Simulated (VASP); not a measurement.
Here is the system:

```
CELL_PARAMETERS angstrom
      0.00000     2.78756     2.78756
      2.74637     0.04120     2.74637
      2.74637     2.74637     0.04120
ATOMIC_POSITIONS crystal
  Cd 0.00000 0.00000 0.00000
  F  0.25128 0.24872 0.24872
  F  0.74872 0.75128 0.75128
```

Method: PBE GGA, VASP's PBE PAW potentials (set 64) (plane waves; VASP). Run with 600 eV cut-off, 6×6×6 Γ-centred mesh, Gaussian smearing of 0.050 eV, potentials Cd F.

### Question
Estimate the energy per atom (σ→0).

### Answer

| Property | Result |
|---|---|
| energy per atom (σ→0) | -350.8 kJ/mol of atoms |

Only differences to runs with the same potentials and settings are physical.

The compound is CdF2 in the fluorite structure. This cell was strained or had an atom moved on purpose. Symmetry was kept, so distortions that lower it aren't found.
